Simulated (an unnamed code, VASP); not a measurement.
# AsP: VASP beside the unnamed code, part 2 of 2

Aim: how closely do two programs agree when they are given the same cell, functional and k mesh? The cell is taken from a series of runs on this material, whose earlier steps may have relaxed, scaled, displaced or heated it; both programs get it as it stands.

VASP 6.6.1 and the unnamed code.

So far: The starting structure; VASP: single point, PBE, pair 1; the unnamed code: single point, PBE, pair 1; Side by side; Other set-ups; VASP: single point, PBE, pair 2.

**7. The unnamed code: single point, PBE, pair 2**

Level of this step: the unnamed code beside VASP: Kohn-Sham DFT, plane waves, PBE (unnamed code).

The same cell, functional and mesh now go to the unnamed code, which takes its cutoff from its data sets.

The cell is taken from a series of runs on this material, whose earlier steps may have relaxed, scaled, displaced or heated it; both programs get it as it stands.

input.yaml reads:

```yaml
crystal:
  lattice:
    - [3.4288969082, 0.0, 0.0]
    - [-1.7144484541, 2.9695118294, 0.0]
    - [0.0, 0.0, 34.6]
  atoms:
    - { symbol: P, position: [0.3333333333, 0.6666666667, 0.4559815714] }
    - { symbol: As, position: [0.6666666667, 0.3333333333, 0.417764162] }
    - { symbol: P, position: [0.3333333333, 0.6666666667, 0.582235838] }
    - { symbol: As, position: [0.6666666667, 0.3333333333, 0.5440271961] }
  periodic: [true, true, false]
kpoints:
  mp_grid: { grid: [12, 12, 1] }
hamiltonian:
  xc: pbe
scf:
  occupations: { method: fixed }
  n_extra_bands: 5
output:
  eigenvalues: true
  forces: true
  stress: true
  band_densities: [{ e_range: [-0.08, 0] }, { e_range: [0.72, 0.85] }]
  volumetric_format: npy
```

Run with:

```
$ dft run input.yaml --threads 4 --pin off --max-ram 17510MiB --backend cpu --events-out ev --progress --plain --runs-dir out
```

Numbers of over 12 decimals in the logs are rounded to 6 here.

The program printed:

```text
[...]
Crystal: 4 atoms, lattice volume = 352.302 Å³
Basis set: ecut = 420 eV, 6859 PW (Γ), exchange–correlation on 48×48×480 points (8 copies of the dense FFT grid, shifted against one another)
Bands: 25, of which v1, the nominal top of the filled ones, is band 20 counted from 1 (19 counted from 0)
Symmetry: 6 space group operations
[...]
k-point 18: bands = [... 16 lower, -8.1780, -8.1552, -7.3202, -7.2251, -4.2967, -3.1800, -1.4772, -1.3184, ... 1 higher]
  ° read free of the cell's end (the report's vacuum.weakly_bound_levels)
--- Band densities, each state counted as filled ---
  window                                       electrons  max residual (eV)  cut levels
  e_range: [-0.08, 0]                           0.250000             2.3e-6           0
  e_range: [0.72, 0.85]                         0.111111             3.9e-4           0
[key lines of the parts left out:]
SCF converged after 9 iterations
Free energy (F): -11223.367953 eV
Fermi energy:    -5.112951 eV
P = ½ c Tr σ = 1.7322 N/m
```

Wall time 4.2 s (4 threads of Arm Neoverse V2, shared host); peak memory 0.64 GiB.

**8. Differences**

What differs besides the data sets and the points named for the pairs above, as far as they apply: fixed occupations in the unnamed code, narrow Gaussian smearing in VASP; the data sets hold 40 valence electrons in the unnamed code (on its default PAW (the set named soft_2) files) and 20 in VASP. Total energies have different zeros and are not compared.

Both answers:

| quantity | unnamed code | VASP | difference |
| --- | --- | --- | --- |
| gap on the k mesh (eV) | 0.784 | 0.792 | -0.008 |

Forces (eV/Å; atoms numbered as in POSCAR):

| atom | unnamed code x, y, z | VASP x, y, z |
| --- | --- | --- |
| P1 | 0.000, 0.000, -0.062 | 0.000, 0.000, -0.031 |
| P2 | 0.000, 0.000, 0.085 | 0.000, 0.000, 0.116 |
| As3 | 0.000, 0.000, -0.098 | 0.000, 0.000, -0.130 |
| As4 | 0.000, 0.000, 0.075 | 0.000, 0.000, 0.044 |

The forces differ by 18 meV/Å r.m.s., which is 34.3 % of the r.m.s. force of 0.053 eV/Å (both taken over all components). A gap on the mesh is an upper bound, since the band edges may lie between its points. Where the cell holds vacuum, a pressure given here is an average over it and none of the material.

**9. VASP: single point, PBE, pair 3**

With cell and atoms fixed, the geometry can't cause a difference; cores, projectors, grids and the points listed under the comparison can.

INCAR reads:

```
SYSTEM = AsP
PREC = Accurate
ENCUT = 400
EDIFF = 1E-06
NELM = 120
ISMEAR = 0
SIGMA = 0.01
LREAL = .FALSE.
ALGO = Normal
GGA = PE
NBANDS = 16
LORBIT = 11
LWAVE = .FALSE.
LCHARG = .FALSE.
ISIF = 2
LDIPOL = .TRUE.
IDIPOL = 3
DIPOL = 0.5 0.5 0.5
LVHAR = .TRUE.
LASPH = .TRUE.
GGA_COMPAT = .FALSE.
EFERMI = MIDGAP
NELMDL = -8
KPAR = 2
```

POSCAR reads:

```
AsP
1.0
    3.4392873884      0.0000000000      0.0000000000
   -1.7196436942      2.9785102493      0.0000000000
    0.0000000000      0.0000000000     34.2000000000
P As
2 2
Direct
    0.3333333333      0.6666666667      0.4578310758
    1.0000000000      0.0000000000      0.5807625269
    0.6666666666      0.3333333334      0.4192374731
    0.6666666666      0.3333333334      0.5422908274
```

KPOINTS reads:

```
Automatic mesh
0
Gamma
12 12 1
0 0 0
```

PAW data sets: P and As (PBE family, release 64).

Run with:

```
$ mpirun -np 2 vasp_std
```

The program printed:

```text
[... set-up lines as in an earlier step ...]
 entering main loop
       N       E                     dE             d eps       ncg     rms          rms(c)
DAV:   1     0.123921794464E+03    0.12392E+03   -0.53949E+03   608   0.693E+02
DAV:   2    -0.587109073401E+01   -0.12979E+03   -0.12212E+03   928   0.143E+02
DAV:   3    -0.197262150904E+02   -0.13855E+02   -0.13790E+02   856   0.565E+01
DAV:   5    -0.200086020949E+02   -0.78546E-02   -0.78526E-02   872   0.161E+00
[...]
DAV:  22    -0.198074504998E+02   -0.45756E-05   -0.92741E-08   544   0.100E-03    0.587E-04
DAV:  23    -0.198074531214E+02   -0.26216E-05   -0.56162E-08   592   0.716E-04    0.253E-04
DAV:  24    -0.198074538068E+02   -0.68543E-06   -0.17548E-08   512   0.348E-04
   1 F= -.19807454E+02 E0= -.19807454E+02  d E =0.000000E+00
```

Hardware: 2 MPI ranks of AMD EPYC 7R13 (Zen 3), shared host.

OUTCAR, selected parts (step 9):

```text
  Total        1.1862092      1.1862092      0.8333214      0.0000000      0.0000000     -0.0000000
  in kB        5.4247309      5.4247309      3.8109164      0.0000000      0.0000000     -0.0000000
  external PRESSURE =       4.8867927 kB  Pullay stress =       0.0000000 kB

 POSITION                                       TOTAL-FORCE (eV/Angst)
 -----------------------------------------------------------------------------------
     -0.00000      1.98567     15.65782         0.000000      0.000000     -0.039011
      0.00000      0.00000     19.86208        -0.000000     -0.000000      0.122857
      1.71964      0.99284     14.33792        -0.000000     -0.000000     -0.134785
      1.71964      0.99284     18.54635        -0.000000     -0.000000      0.050939
 -----------------------------------------------------------------------------------
    total drift:                                0.000000     -0.000000     -0.000452

  FREE ENERGIE OF THE ION-ELECTRON SYSTEM (eV)
  ---------------------------------------------------
  free  energy   TOTEN  =       -19.8074538068 eV

  energy  without entropy=      -19.8074538068  energy(sigma->0) =      -19.80745381

[... 1 part as in an earlier step ...]

[... 2 further parts left out ...]
[key lines of the parts left out:]
E-fermi :  -2.1749
```

**10. The unnamed code: single point, PBE, pair 3**

The same cell, functional and mesh now go to the unnamed code, which takes its cutoff from its data sets.

The cell is taken from a series of runs on this material, whose earlier steps may have relaxed, scaled, displaced or heated it; both programs get it as it stands.

input.yaml reads:

```yaml
crystal:
  lattice:
    - [3.4392873884, 0.0, 0.0]
    - [-1.7196436942, 2.9785102493, 0.0]
    - [0.0, 0.0, 34.2]
  atoms:
    - { symbol: P, position: [0.3333333333, 0.6666666667, 0.4578310758] }
    - { symbol: As, position: [0.6666666667, 0.3333333333, 0.4192374731] }
    - { symbol: P, position: [0.0, 0.0, 0.5807625269] }
    - { symbol: As, position: [0.6666666667, 0.3333333333, 0.5422908274] }
  periodic: [true, true, false]
kpoints:
  mp_grid: { grid: [12, 12, 1] }
hamiltonian:
  xc: pbe
scf:
  occupations: { method: fixed }
  n_extra_bands: 5
output:
  eigenvalues: true
  forces: true
  stress: true
  band_densities: [{ e_range: [-0.08, 0] }, { e_range: [0.5, 0.63] }]
  volumetric_format: npy
```

Run with:

```
$ dft run input.yaml --threads 4 --pin off --max-ram 17510MiB --backend cpu --events-out ev --progress --plain --runs-dir out
```

The program printed:

```text
[...]
Crystal: 4 atoms, lattice volume = 350.343 Å³
Basis set: ecut = 420 eV, 6823 PW (Γ), exchange–correlation on 48×48×480 points (8 copies of the dense FFT grid, shifted against one another)
Bands: 25, of which v1, the nominal top of the filled ones, is band 20 counted from 1 (19 counted from 0)
Symmetry: 6 space group operations
[...]
k-point 18: bands = [... 16 lower, -8.2930, -8.0032, -7.4356, -7.2239, -4.0551, -3.4310, -1.3506, -0.8711, ... 1 higher]
  ° read free of the cell's end (the report's vacuum.weakly_bound_levels)
--- Band densities, each state counted as filled ---
  window                                       electrons  max residual (eV)  cut levels
  e_range: [-0.08, 0]                           0.166667             1.5e-6           0
  e_range: [0.5, 0.63]                          0.083333             2.6e-4           0
[key lines of the parts left out:]
SCF converged after 8 iterations
Free energy (F): -11223.352779 eV
Fermi energy:    -4.915171 eV
P = ½ c Tr σ = 1.7705 N/m
```

The job ended after 4 s (4 threads of Arm Neoverse V2, shared host; peak memory 0.64 GiB).

**11. Comparison**

What differs besides the data sets and the points named for the pairs above, as far as they apply: the data sets hold 40 valence electrons in the unnamed code (on its default PAW (the set named soft_2) files) and 20 in VASP. Total energies have different zeros and are not compared.

Both answers:

| quantity | unnamed code | VASP | difference |
| --- | --- | --- | --- |
| gap on the k mesh (eV) | 0.576 | 0.582 | -0.007 |

Forces (eV/Å; atoms numbered as in POSCAR):

| atom | unnamed code x, y, z | VASP x, y, z |
| --- | --- | --- |
| P1 | 0.000, 0.000, -0.068 | 0.000, 0.000, -0.039 |
| P2 | 0.000, 0.000, 0.091 | 0.000, 0.000, 0.123 |
| As3 | 0.000, 0.000, -0.103 | 0.000, 0.000, -0.135 |
| As4 | 0.000, 0.000, 0.080 | 0.000, 0.000, 0.051 |

The forces differ by 18 meV/Å r.m.s., which is 31.7 % of the r.m.s. force of 0.056 eV/Å (both taken over all components). A gap on the mesh is an upper bound, since the band edges may lie between its points. Where the cell holds vacuum, a pressure given here is an average over it and none of the material.

**12. Outcome**

```
r.m.s. force difference (single point, PBE, pair 1) : 15 meV/Å
r.m.s. force difference (single point, PBE, pair 2) : 18 meV/Å
r.m.s. force difference (single point, PBE, pair 3) : 18 meV/Å
```

**Reading.** The r.m.s. force difference is 18 meV/Å (single point, PBE, pair 2), beyond the 12 meV/Å picked in this series as the mark of a large difference. The data sets hold unlike numbers of valence electrons (40 in the unnamed code and 20 in VASP), so part of the differences may come from the potentials. Single point, PBE, pair 1, VASP with the data sets P and As_d and a cutoff of 520 eV: r.m.s. force difference goes from 15 to 11 meV/Å; the difference in gap on the k mesh goes from 0.0034 to 2.4e-4 eV. What causes the difference of the single point, PBE, pair 2 pair stays open here. What causes the difference of the single point, PBE, pair 3 pair stays open here. 4 further pairs of this series are not shown here. Such differences can come from data sets, numerical settings and the points named under the comparisons, not from the functional's error against experiment.

[Lines on the potential files, build, host, timing and source positions are cut from VASP's logs without a mark.]

[Logs are printed without paths, hosts, clocks, repeated set-up lines and the standing remarks that a program may print on its own settings, such as how far it seeks lower states.]

[Hosts, paths, dates, database ids (printed as entryN), source tags and the programs' standing remarks are cut or masked in the printed files.]

[VASP runs that did not converge can be left out without a line of their own.]
